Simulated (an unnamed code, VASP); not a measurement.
# Cross-check of MoS2 (armchair MoS2 ribbon N=8 bare edges) between VASP and the unnamed code, part 2 of 3

One calculation is typed for both programs; each brings its own data sets. How far apart do they land? Of the first pair: The structure shown is the start of the unnamed-code relaxation below; VASP solves that cell, so the two are compared at the walk's first step.

VASP 6.6.1 and the unnamed code.

So far: The structure; the unnamed code: relaxation, PBE.

**3. VASP: single point, PBE, start cell, pair 1**

Level of this step: PBE, zero-moment start; plane waves and PAW (Mo_sv, S) (VASP).

The same cell, functional, mesh and smearing now go to VASP, with its own data sets.

Lines of VASP's logs that name or quote its potential files are left out.

INCAR

```
SYSTEM = MoS2
PREC = Accurate
ENCUT = 400
EDIFF = 1E-06
NELM = 200
ISMEAR = -1
SIGMA = 0.05
LREAL = .FALSE.
ALGO = Normal
GGA = PE
NBANDS = 140
ISPIN = 2
MAGMOM = -0 0 -0 0 0 -0 0 -0 0 0 -0 -0 0 0 -0 -0 -0 -0 0 0 -0 -0 0 0
LASPH = .TRUE.
LMAXMIX = 4
LORBIT = 11
LWAVE = .FALSE.
LCHARG = .FALSE.
ISIF = 2
GGA_COMPAT = .FALSE.
KPAR = 4
```

POSCAR

```
MoS2
1.0
   18.1300000000      0.0000000000      0.0000000000
    0.0000000000     10.1200000000      0.0000000000
    0.0000000000      0.0000000000      5.5079220000
Mo S
8 16
Direct
    0.1930501931      0.5000000000      0.0000000000
    0.3684500827      0.5000000000      0.0000000000
    0.5438499724      0.5000000000      0.0000000000
    0.7192498621      0.5000000000      0.0000000000
    0.2807501379      0.5000000000      0.5000000000
    0.4561500276      0.5000000000      0.5000000000
    0.6315499173      0.5000000000      0.5000000000
    0.8069498069      0.5000000000      0.5000000000
    0.1930501931      0.6541501976      0.3333333333
    0.1930501931      0.3458498024      0.3333333333
    0.3684500827      0.6541501976      0.3333333333
    0.3684500827      0.3458498024      0.3333333333
    0.5438499724      0.6541501976      0.3333333333
    0.5438499724      0.3458498024      0.3333333333
    0.7192498621      0.6541501976      0.3333333333
    0.7192498621      0.3458498024      0.3333333333
    0.2807501379      0.6541501976      0.8333333333
    0.2807501379      0.3458498024      0.8333333333
    0.4561500276      0.6541501976      0.8333333333
    0.4561500276      0.3458498024      0.8333333333
    0.6315499173      0.6541501976      0.8333333333
    0.6315499173      0.3458498024      0.8333333333
    0.8069498069      0.6541501976      0.8333333333
    0.8069498069      0.3458498024      0.8333333333
```

KPOINTS

```
Automatic mesh
0
Gamma
1 1 15
0 0 0
```

Potentials, in the order of the species: Mo_sv and S (PBE family, release 64).

Launch:

```sh
$ mpirun -np 4 vasp_std
```

Numbers of over 12 decimals in the logs are rounded to 6 here.

The program printed:

```text
[banner, memory and clock lines left out]
running    4 mpi-ranks, on    1 nodes
 distrk:  each k-point on    1 cores,    4 groups
 distr:  one band on    1 cores,    1 groups

 POSCAR found type information on POSCAR MoS
 POSCAR found :  2 types and      24 ions
|                                                                             |
|               ----> ADVICE to this user running VASP <----                  |
|                                                                             |
|     You have a (more or less) 'large supercell' and for larger cells it     |
|     might be more efficient to use real-space projection operators.         |
|     Therefore, try LREAL= Auto in the INCAR file.                           |
|     Mind: For very accurate calculation, you might also keep the            |
|     reciprocal projection scheme (i.e. LREAL=.FALSE.).                      |
|                                                                             |

 LDA part: xc-table for (Slater+PW92), standard interpolation
 POSCAR, INCAR and KPOINTS ok, starting setup
 FFT: planning ... GRIDC
 FFT: planning ... GRID_SOFT
 FFT: planning ... GRID
 WAVECAR not read
 entering main loop
       N       E                     dE             d eps       ncg     rms          rms(c)
DAV:   1     0.145284578003E+04    0.14528E+04   -0.96260E+04  5520   0.103E+03
DAV:   2    -0.517642503320E+02   -0.15046E+04   -0.14461E+04  5672   0.271E+02
DAV:   3    -0.178088536771E+03   -0.12632E+03   -0.12332E+03  5360   0.705E+01
DAV:   4    -0.182199711735E+03   -0.41112E+01   -0.40597E+01  5560   0.126E+01
DAV:   5    -0.182312036547E+03   -0.11232E+00   -0.11183E+00  5496   0.213E+00    0.633E+01
DAV:   6    -0.176032362723E+03    0.62797E+01   -0.61572E+01  4664   0.253E+01    0.356E+01
DAV:   7    -0.183698073603E+03   -0.76657E+01   -0.10422E+02  4580   0.334E+01    0.269E+01
DAV:   8    -0.169315805700E+03    0.14382E+02   -0.20420E+01  4596   0.142E+01    0.144E+01
DAV:   9    -0.166786655753E+03    0.25291E+01   -0.38370E+00  4732   0.755E+00    0.798E+00
DAV:  10    -0.166289089180E+03    0.49757E+00   -0.10146E+00  4940   0.308E+00    0.491E+00
DAV:  11    -0.166267196614E+03    0.21893E-01   -0.15011E-01  4944   0.143E+00    0.344E+00
DAV:  12    -0.166241107237E+03    0.26089E-01   -0.13954E-01  4656   0.181E+00    0.161E+00
DAV:  13    -0.166207928776E+03    0.33178E-01   -0.97608E-02  4752   0.157E+00    0.770E-01
DAV:  14    -0.166204459248E+03    0.34695E-02   -0.13710E-02  4792   0.470E-01    0.410E-01
[...]
DAV:  21    -0.166206468229E+03   -0.67973E-04   -0.19672E-05  4348   0.938E-03    0.109E-02
DAV:  22    -0.166206505878E+03   -0.37649E-04   -0.45355E-06  4452   0.555E-03    0.684E-03
DAV:  23    -0.166206525510E+03   -0.19633E-04   -0.73042E-07  3504   0.191E-03    0.386E-03
DAV:  24    -0.166206544535E+03   -0.19025E-04   -0.12186E-06  3536   0.207E-03    0.176E-03
DAV:  25    -0.166206554104E+03   -0.95685E-05   -0.45631E-07  3396   0.106E-03    0.171E-03
DAV:  26    -0.166206558546E+03   -0.44427E-05   -0.37977E-07  3256   0.800E-04    0.132E-03
DAV:  27    -0.166206559570E+03   -0.10238E-05   -0.12846E-07  3208   0.505E-04    0.542E-04
DAV:  28    -0.166206559714E+03   -0.14409E-06   -0.63157E-08  2744   0.394E-04
   1 F= -.16620656E+03 E0= -.16619945E+03  d E =-.142207E-01  mag=    -0.0000
```

Parts of OUTCAR (step 3):

```text
ion  position               nearest neighbor table
   1  0.193  0.500  0.000-  17 2.41  18 2.41   9 2.41  10 2.41   2 3.18   5 3.18   5 3.18
   2  0.368  0.500  0.000-  17 2.41  18 2.41  19 2.41  20 2.41  11 2.41  12 2.41   1 3.18   3 3.18
                             5 3.18   5 3.18   6 3.18   6 3.18
   3  0.544  0.500  0.000-  19 2.41  20 2.41  21 2.41  22 2.41  13 2.41  14 2.41   2 3.18   4 3.18
                             6 3.18   6 3.18   7 3.18   7 3.18
   4  0.719  0.500  0.000-  21 2.41  22 2.41  23 2.41  24 2.41  15 2.41  16 2.41   3 3.18   7 3.18
                             8 3.18   7 3.18   8 3.18
   5  0.281  0.500  0.500-   9 2.41  10 2.41  11 2.41  12 2.41  17 2.41  18 2.41   6 3.18   2 3.18
                             1 3.18   1 3.18   2 3.18
   6  0.456  0.500  0.500-  13 2.41  14 2.41  11 2.41  12 2.41  19 2.41  20 2.41   7 3.18   5 3.18
                             3 3.18   3 3.18   2 3.18   2 3.18
   7  0.632  0.500  0.500-  15 2.41  16 2.41  13 2.41  14 2.41  21 2.41  22 2.41   8 3.18   6 3.18
                             4 3.18   4 3.18   3 3.18   3 3.18
   8  0.807  0.500  0.500-  15 2.41  16 2.41  23 2.41  24 2.41   7 3.18   4 3.18   4 3.18
   9  0.193  0.654  0.333-   5 2.41   1 2.41
  10  0.193  0.346  0.333-   5 2.41   1 2.41
  11  0.368  0.654  0.333-   5 2.41   6 2.41   2 2.41
  12  0.368  0.346  0.333-   5 2.41   6 2.41   2 2.41
  13  0.544  0.654  0.333-   6 2.41   7 2.41   3 2.41
  14  0.544  0.346  0.333-   6 2.41   7 2.41   3 2.41
  15  0.719  0.654  0.333-   7 2.41   8 2.41   4 2.41
  16  0.719  0.346  0.333-   7 2.41   8 2.41   4 2.41
  17  0.281  0.654  0.833-   1 2.41   2 2.41   5 2.41
  18  0.281  0.346  0.833-   1 2.41   2 2.41   5 2.41
  19  0.456  0.654  0.833-   3 2.41   2 2.41   6 2.41
  20  0.456  0.346  0.833-   3 2.41   2 2.41   6 2.41
  21  0.632  0.654  0.833-   4 2.41   3 2.41   7 2.41
  22  0.632  0.346  0.833-   4 2.41   3 2.41   7 2.41
  23  0.807  0.654  0.833-   4 2.41   8 2.41
  24  0.807  0.346  0.833-   4 2.41   8 2.41

  LATTYP: Found a simple orthorhombic cell.
 ALAT       =     5.5079220000
 B/A-ratio  =     1.8373535428
 C/A-ratio  =     3.2916225030

 Subroutine GETGRP returns: Found  4 space group operations
 (whereof  2 operations were pure point group operations)

The static configuration has the point symmetry C_1h.
 The point group associated with its full space group is C_2v.

 Found      8 irreducible k-points:

   k-points           NKPTS =      8   k-points in BZ     NKDIM =      8   number of bands    NBANDS=    140

   dimension x,y,z NGX =   120 NGY =   70 NGZ =   36
   dimension x,y,z NGXF=   240 NGYF=  140 NGZF=   72

   ENCUT  =  400.0 eV  29.40 Ry    5.42 a.u.  29.57 16.50  8.98*2*pi/ulx,y,z

   NELECT =     208.0000    total number of electrons

 k-points in reciprocal lattice and weights: Automatic mesh
   0.00000000  0.00000000  0.00000000       0.067
   0.00000000  0.00000000  0.06666667       0.133
   0.00000000  0.00000000  0.13333333       0.133
   0.00000000  0.00000000  0.20000000       0.133
   0.00000000  0.00000000  0.26666667       0.133
   0.00000000  0.00000000  0.33333333       0.133
   0.00000000  0.00000000  0.40000000       0.133
   0.00000000  0.00000000  0.46666667       0.133

 average (electrostatic) potential at core
       1 -82.1264       2 -82.0170       3 -81.9271       4 -81.8604       5 -81.8604
       6 -81.9271       7 -82.0170       8 -82.1264       9 -90.9090      10 -90.9090
      11 -91.5837      12 -91.5837      13 -91.6428      14 -91.6428      15 -91.7470
      16 -91.7470      17 -91.7470      18 -91.7470      19 -91.6428      20 -91.6428
      21 -91.5837      22 -91.5837      23 -90.9090      24 -90.9090

 E-fermi :   0.2649

 spin component 1
 k-point     1 :       0.0000    0.0000    0.0000
  band No.  band energies     occupation
    ...
    100      -0.4850      1.00000
    101      -0.2798      0.99998
    102      -0.2625      0.99997
    103       0.0866      0.97252
    104       0.1192      0.94849
    105       0.4371      0.03095
    106       0.4773      0.01410
    107       0.6507      0.00044
    108       0.6559      0.00040
    109       1.0970      0.00000
    ...

 k-point     2 :       0.0000    0.0000    0.0667
  band No.  band energies     occupation
    ...
    100      -0.4927      1.00000
    101      -0.2808      0.99998
    102      -0.2548      0.99997
    103       0.0667      0.98134
    104       0.0892      0.97106
    105       0.4446      0.02674
    106       0.4889      0.01121
    107       0.6426      0.00052
    108       0.6431      0.00052
    109       1.1163      0.00000
    ...

 k-point     3 :       0.0000    0.0000    0.1333
  band No.  band energies     occupation
    ...
    100      -0.5182      1.00000
    101      -0.2807      0.99998
    102      -0.2362      0.99996
    103       0.0094      0.99400
    104       0.0125      0.99361
    105       0.4764      0.01434
    106       0.5283      0.00512
    107       0.6129      0.00095
    108       0.6228      0.00078
    109       1.1602      0.00000
    ...

 k-point     4 :       0.0000    0.0000    0.2000
  band No.  band energies     occupation
    ...
    100      -0.5643      1.00000
    101      -0.2783      0.99998
    102      -0.2185      0.99994
    103      -0.0799      0.99899
    104      -0.0689      0.99874
    105       0.5362      0.00438
    106       0.5847      0.00166
    107       0.5917      0.00145
    108       0.6033      0.00115
    109       1.2020      0.00000
    ...

 k-point     5 :       0.0000    0.0000    0.2667
  band No.  band energies     occupation
    ...
    100      -0.6301      1.00000
    101      -0.2781      0.99998
    102      -0.2146      0.99993
    103      -0.1611      0.99980
    104      -0.1444      0.99972
    105       0.5759      0.00198
    106       0.5951      0.00135
    107       0.6136      0.00093
    108       0.6653      0.00033
    109       1.2204      0.00000
    ...

 k-point     6 :       0.0000    0.0000    0.3333
  band No.  band energies     occupation
    ...
    100      -0.7094      1.00000
    101      -0.2816      0.99998
    102      -0.2283      0.99995
    103      -0.2171      0.99993
    104      -0.2020      0.99991
    105       0.5888      0.00153
    106       0.6001      0.00122
    107       0.6963      0.00018
    108       0.7371      0.00008
    109       1.2038      0.00000
    ...

  Total       -2.9344451     -5.9519130    -11.9651429      0.0000000      0.0000000      0.0000000
  in kB       -4.6523296     -9.4362853    -18.9697836      0.0000000      0.0000000      0.0000000
  external PRESSURE =     -11.0194661 kB  Pullay stress =       0.0000000 kB

  energy-cutoff  :      400.00
  volume of cell :     1010.57
      direct lattice vectors                 reciprocal lattice vectors
    18.130000000  0.000000000  0.000000000     0.055157198  0.000000000  0.000000000
     0.000000000 10.120000000  0.000000000     0.000000000  0.098814229  0.000000000
     0.000000000  0.000000000  5.507922000     0.000000000  0.000000000  0.181556674

 POSITION                                       TOTAL-FORCE (eV/Angst)
 -----------------------------------------------------------------------------------
      3.50000      5.06000      0.00000         1.881434      0.000000      1.542225
      6.68000      5.06000      0.00000         0.077295      0.000000     -0.171820
      9.86000      5.06000      0.00000        -0.118727      0.000000     -0.073788
     13.04000      5.06000      0.00000         0.440392      0.000000      0.410763
      5.09000      5.06000      2.75396        -0.440392      0.000000      0.410763
      8.27000      5.06000      2.75396         0.118727      0.000000     -0.073788
     11.45000      5.06000      2.75396        -0.077295      0.000000     -0.171820
     14.63000      5.06000      2.75396        -1.881434      0.000000      1.542225
      3.50000      6.62000      1.83597        -0.399957     -0.688276     -0.858220
      3.50000      3.50000      1.83597        -0.399957      0.688276     -0.858220
      6.68000      6.62000      1.83597         0.071195      0.049147      0.011204
      6.68000      3.50000      1.83597         0.071195     -0.049147      0.011204
      9.86000      6.62000      1.83597         0.030428      0.074946      0.039209
      9.86000      3.50000      1.83597         0.030428     -0.074946      0.039209
     13.04000      6.62000      1.83597         0.492898     -0.278108     -0.045883
     13.04000      3.50000      1.83597         0.492898      0.278108     -0.045883
      5.09000      6.62000      4.58993        -0.492898     -0.278108     -0.045883
      5.09000      3.50000      4.58993        -0.492898      0.278108     -0.045883
      8.27000      6.62000      4.58993        -0.030428      0.074946      0.039209
      8.27000      3.50000      4.58993        -0.030428     -0.074946      0.039209
     11.45000      6.62000      4.58993        -0.071195      0.049147      0.011204
     11.45000      3.50000      4.58993        -0.071195     -0.049147      0.011204
     14.63000      6.62000      4.58993         0.399957     -0.688276     -0.858220
     14.63000      3.50000      4.58993         0.399957      0.688276     -0.858220
 -----------------------------------------------------------------------------------
    total drift:                                0.000000      0.000000     -0.000405

  FREE ENERGIE OF THE ION-ELECTRON SYSTEM (eV)
  ---------------------------------------------------
  free  energy   TOTEN  =      -166.2065597144 eV

  energy  without entropy=     -166.1923390523  energy(sigma->0) =     -166.19944938

 total charge
# of ion       s       p       d       tot
------------------------------------------
    1        2.251   6.108   3.905  12.264
    2        2.288   6.217   3.931  12.437
    3        2.289   6.219   3.938  12.446
    4        2.293   6.215   3.906  12.413
    5        2.293   6.215   3.906  12.413
    6        2.289   6.219   3.938  12.446
    7        2.288   6.217   3.931  12.437
    8        2.251   6.108   3.905  12.264
    9        1.358   2.308   0.000   3.667
   10        1.358   2.308   0.000   3.667
   11        1.365   2.335   0.000   3.701
   12        1.365   2.335   0.000   3.701
   13        1.363   2.337   0.000   3.700
   14        1.363   2.337   0.000   3.700
   15        1.365   2.322   0.000   3.686
   16        1.365   2.322   0.000   3.686
   17        1.365   2.322   0.000   3.686
   18        1.365   2.322   0.000   3.686
   19        1.363   2.337   0.000   3.700
   20        1.363   2.337   0.000   3.700
   21        1.365   2.335   0.000   3.701
   22        1.365   2.335   0.000   3.701
   23        1.358   2.308   0.000   3.667
   24        1.358   2.308   0.000   3.667
--------------------------------------------------
tot         40.050  86.726  31.360 158.136

 magnetization (x)
# of ion       s       p       d       tot
------------------------------------------
    1       -0.000  -0.000  -0.000  -0.000
    2        0.000   0.000   0.000   0.000
    3        0.000  -0.000  -0.000  -0.000
    4        0.000   0.000   0.000   0.000
    5        0.000   0.000   0.000   0.000
    6        0.000  -0.000  -0.000  -0.000
    7        0.000   0.000   0.000   0.000
    8       -0.000  -0.000  -0.000  -0.000
    9       -0.000   0.000   0.000   0.000
   10       -0.000   0.000   0.000   0.000
   11        0.000   0.000   0.000   0.000
   12        0.000   0.000   0.000   0.000
   13        0.000  -0.000   0.000  -0.000
   14        0.000  -0.000   0.000  -0.000
   15        0.000   0.000   0.000   0.000
   16        0.000   0.000   0.000   0.000
   17        0.000   0.000   0.000   0.000
   18        0.000   0.000   0.000   0.000
   19        0.000  -0.000   0.000  -0.000
   20        0.000  -0.000   0.000  -0.000
   21        0.000   0.000   0.000   0.000
   22        0.000   0.000   0.000   0.000
   23       -0.000   0.000   0.000   0.000
   24       -0.000   0.000   0.000   0.000
--------------------------------------------------
tot         -0.000   0.000  -0.000   0.000

[... 1 further part left out ...]
```

This run allows spin, but its moments start at zero, where symmetry between the spins tends to hold them, although Mo can carry a moment.

**4. Differences**

Known differences besides the potentials themselves: the cutoff is 420 eV in the unnamed code and 400 eV in VASP. Total energies have different zeros and are not compared.

Forces on 10 of the 24 atoms, those with the largest forces and the largest differences (eV/Å; atoms numbered as in POSCAR):

| atom | unnamed code x, y, z | VASP x, y, z |
| --- | --- | --- |
| Mo1 | 1.888, 0.000, 1.544 | 1.881, 0.000, 1.542 |
| Mo5 | -0.438, 0.000, 0.408 | -0.440, 0.000, 0.411 |
| Mo8 | -1.888, 0.000, 1.544 | -1.881, 0.000, 1.542 |
| S9 | -0.403, -0.683, -0.857 | -0.400, -0.688, -0.858 |
| S10 | -0.403, 0.683, -0.857 | -0.400, 0.688, -0.858 |
| S13 | 0.030, 0.084, 0.039 | 0.030, 0.075, 0.039 |
| S14 | 0.030, -0.084, 0.039 | 0.030, -0.075, 0.039 |
| S19 | -0.030, 0.084, 0.039 | -0.030, 0.075, 0.039 |
| S23 | 0.403, -0.683, -0.857 | 0.400, -0.688, -0.858 |
| S24 | 0.403, 0.683, -0.857 | 0.400, 0.688, -0.858 |

The forces differ by 3.9 meV/Å r.m.s., which is 0.7 % of the r.m.s. force of 0.520 eV/Å (both taken over all components). Moments aren't recorded for both runs of this pair, so they may hold unlike magnetic states.

**5. The unnamed code: relaxation, PBE**

This run makes the geometry at which the two programs are then compared. The cell compared in this pair holds 1003.88 Å³, against 1010.57 Å³ for the pair before.

The structure compared here is the end of the unnamed-code relaxation.

This is the run of step 2 again, met here at its other cell.

(Continued in part 3 of 3.)

[Lines on the potential files, build, host, timing and source positions are cut from VASP's logs without a mark.]

[Logs are printed without paths, hosts, clocks, repeated set-up lines and the standing remarks that a program may print on its own settings, such as how far it seeks lower states.]

[Hosts, paths, dates, database ids (printed as entryN), source tags and the programs' standing remarks are cut or masked in the printed files.]

[VASP runs that did not converge can be left out without a line of their own.]
